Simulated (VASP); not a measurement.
All values below come from modified Becke-Johnson potential (mBJ), VASP's PBE PAW potentials (set 64) (plane waves; VASP 6.6.1).

A VASP calculation is set up with these files.

### KPOINTS_OPT
```
k-points along high-symmetry lines
15
Line-mode
Reciprocal
  0.000000   0.000000   0.000000 ! GAMMA
  0.500000   0.500000   0.000000 ! S

  0.000000   0.000000   0.000000 ! GAMMA
  0.000000   0.000000   0.500000 ! Z

  0.000000   0.000000   0.000000 ! GAMMA
  0.500000   0.000000   0.000000 ! X

  0.000000   0.000000   0.000000 ! GAMMA
  0.000000   0.500000   0.000000 ! Y

  0.000000   0.000000   0.000000 ! GAMMA
  0.500000   0.000000   0.500000 ! U

  0.000000   0.000000   0.000000 ! GAMMA
  0.000000   0.500000   0.500000 ! T

  0.500000   0.500000   0.000000 ! S
  0.500000   0.500000   0.500000 ! R

  0.000000   0.000000   0.500000 ! Z
  0.500000   0.500000   0.500000 ! R
```

INCAR:
```
ALGO  =  Normal
EDIFF  =  1E-6
ENCUT  =  400
ISIF  =  0
ISMEAR  =  0
LASPH  =  .TRUE.
LCHARG  =  .FALSE.
LMIXTAU  =  .TRUE.
LORBIT  =  11
LREAL  =  .FALSE.
LWAVE  =  .FALSE.
METAGGA  =  MBJ
NELM  =  200
PREC  =  Accurate
SIGMA  =  0.05
SYSTEM  =  Si
```

POSCAR:
```
Si
1
    5.4655091320     0.0000000000     0.0000000000
    0.0000000000     3.8923064961     0.0000000000
    0.0000000000     0.0000000000     3.8316143410
Si
4
Direct
  0.9990045633   0.0000000000   0.0000000000
  0.2509954367   0.0000000000   0.5000000000
  0.4990045633   0.5000000000   0.5000000000
  0.7509954367   0.5000000000   0.0000000000
```

**KPOINTS**
```
kpoints
0
Gamma
4 6 6
```

POTCAR, in this order: Si (PBE.64 set). Program: vasp_std. Read from the step before: WAVECAR.

Output of the run:

File OSZICAR:
```
       N       E                     dE             d eps       ncg     rms          rms(c)
DAV:   1     0.958334363658E+02    0.95833E+02   -0.41417E+00  1152   0.209E+01    0.393E+00
DAV:   2     0.960403785292E+02    0.20694E+00   -0.54040E-01  1160   0.627E+00    0.231E+00
DAV:   3     0.965295422748E+02    0.48916E+00   -0.36246E-02  1400   0.154E+00    0.989E-01
DAV:   4     0.969645453830E+02    0.43500E+00   -0.69936E-02  1168   0.211E+00    0.300E-01
DAV:   5     0.969804984418E+02    0.15953E-01   -0.53944E-02  1168   0.193E+00    0.192E-01
DAV:   6     0.970158472465E+02    0.35349E-01   -0.17480E-02  1168   0.109E+00    0.145E-01
DAV:   7     0.970963014191E+02    0.80454E-01   -0.22727E-03  1280   0.460E-01    0.377E-02
DAV:   8     0.970867194205E+02   -0.95820E-02   -0.29453E-03  1180   0.439E-01    0.620E-02
DAV:   9     0.971235944283E+02    0.36875E-01   -0.81488E-04  1188   0.220E-01    0.408E-02
DAV:  10     0.971046196981E+02   -0.18975E-01   -0.61209E-04  1168   0.174E-01    0.317E-02
DAV:  11     0.971178521332E+02    0.13232E-01   -0.90940E-05  1240   0.685E-02    0.607E-03
DAV:  12     0.971112057016E+02   -0.66464E-02   -0.36461E-05  1224   0.461E-02    0.148E-02
DAV:  13     0.971157985970E+02    0.45929E-02   -0.11118E-05  1288   0.237E-02    0.162E-03
DAV:  14     0.971161551436E+02    0.35655E-03   -0.40021E-06  1228   0.141E-02    0.260E-03
DAV:  15     0.971164270017E+02    0.27186E-03   -0.10672E-07   652   0.287E-03    0.216E-03
DAV:  16     0.971170399847E+02    0.61298E-03   -0.58176E-08   616   0.188E-03    0.781E-04
DAV:  17     0.971172150039E+02    0.17502E-03   -0.33670E-08   596   0.164E-03    0.570E-04
DAV:  18     0.971174507413E+02    0.23574E-03   -0.70016E-09   596   0.779E-04    0.203E-04
DAV:  19     0.971174957321E+02    0.44991E-04   -0.46363E-09   584   0.615E-04    0.188E-04
DAV:  20     0.971175016029E+02    0.58708E-05   -0.56118E-10   588   0.203E-04    0.178E-04
DAV:  21     0.971175030223E+02    0.14195E-05   -0.26145E-10   588   0.127E-04    0.171E-04
DAV:  22     0.971176018629E+02    0.98841E-04   -0.47902E-10   588   0.181E-04    0.691E-05
DAV:  23     0.971175872498E+02   -0.14613E-04   -0.57075E-10   588   0.220E-04    0.182E-05
DAV:  24     0.971175834292E+02   -0.38207E-05   -0.34141E-11   588   0.516E-05    0.245E-06
DAV:  25     0.971175825238E+02   -0.90538E-06   -0.77119E-12   588   0.246E-05
   1 F= 0.97117583E+02 E0= 0.97117583E+02  d E =-.199709E-13
       N       E                     dE             ncg
       N       E                     dE             ncg
       N       E                     dE             ncg
```

**OUTCAR**
```
------------------------ aborting loop because EDIFF is reached ----------------------------------------
  volume of cell :       81.51
      direct lattice vectors                 reciprocal lattice vectors
     5.465509132  0.000000000  0.000000000     0.182965571  0.000000000  0.000000000
     0.000000000  3.892306496  0.000000000     0.000000000  0.256917075  0.000000000
     0.000000000  0.000000000  3.831614341     0.000000000  0.000000000  0.260986600
 POSITION                                       TOTAL-FORCE (eV/Angst)
 -----------------------------------------------------------------------------------
      5.46007      0.00000      0.00000         0.179628     -0.000000      0.000000
      1.37182      0.00000      1.91581        -0.179628     -0.000000     -0.000000
      2.72731      1.94615      1.91581         0.179628      0.000000      0.000000
      4.10457      1.94615      0.00000        -0.179628      0.000000     -0.000000
 -----------------------------------------------------------------------------------
    total drift:                                0.000000     -0.000000     -0.000000
  FREE ENERGIE OF THE ION-ELECTRON SYSTEM (eV)
  ---------------------------------------------------
  free  energy   TOTEN  =        97.1175825238 eV

  energy  without entropy=       97.1175825238  energy(sigma->0) =       97.11758252

     CMBJ =    1.0000

     CMBJA=   -0.0120

     CMBJB=    1.0230

     CMBJE=    0.5000

    CMBJ =    1.1314

 total charge

# of ion       s       p       d       tot
------------------------------------------
    1        0.667   0.912   0.000   1.579
    2        0.667   0.912   0.000   1.579
    3        0.667   0.912   0.000   1.579
    4        0.667   0.912   0.000   1.579
--------------------------------------------------
tot          2.668   3.647   0.000   6.315
```
(Selected blocks of OUTCAR.)

File OUTCAR:
```
 val. band max:        5.2471738331   @ k =   0.0000   0.0000   0.0000

 cond. band min:       6.4911814825   @ k =   0.2500   0.0000   0.0000


 Fermi energy:         5.4869997609

 k-point     1 :       0.0000    0.0000    0.0000
  band No.  band energies     occupation
      1      -6.4759      2.00000
      2      -2.4547      2.00000
      3      -2.3876      2.00000
      4       2.3986      2.00000
      5       2.5984      2.00000
      6       5.1020      2.00000
      7       5.1680      2.00000
      8       5.2472      2.00000
      9       6.5137      0.00000
     10       6.7409      0.00000
     11       8.2790      0.00000
     12       8.3387      0.00000

 k-point     2 :       0.2500    0.0000    0.0000
  band No.  band energies     occupation
      1      -6.2090      2.00000
      2      -4.1340      2.00000
      3      -0.3890      2.00000
      4       2.6418      2.00000
      5       2.8389      2.00000
      6       3.9359      2.00000
      7       4.3856      2.00000
      8       4.5533      2.00000
      9       6.4912      0.00000
     10       7.4868      0.00000
     11       7.8299      0.00000
     12       9.3544      0.00000

 k-point     3 :       0.5000    0.0000    0.0000
  band No.  band energies     occupation
      1      -5.4177      2.00000
      2      -5.4177      2.00000
      3       1.8041      2.00000
      4       1.8041      2.00000
      5       3.3466      2.00000
      6       3.3466      2.00000
      7       3.5341      2.00000
      8       3.5341      2.00000
      9       6.9806      0.00000
     10       6.9806      0.00000
     11       9.0585      0.00000
     12       9.0585      0.00000

 k-point     4 :       0.0000    0.1667    0.0000
  band No.  band energies     occupation
      1      -6.2435      2.00000
      2      -2.6178      2.00000
      3      -2.1312      2.00000
      4       1.5779      2.00000
      5       2.7803      2.00000
      6       3.6594      2.00000
...
```

mBJ is a potential without an energy functional, so only the levels count.

The compound is Si in the diamond structure. This cell is orthorhombic, strained by different amounts along its three axes.
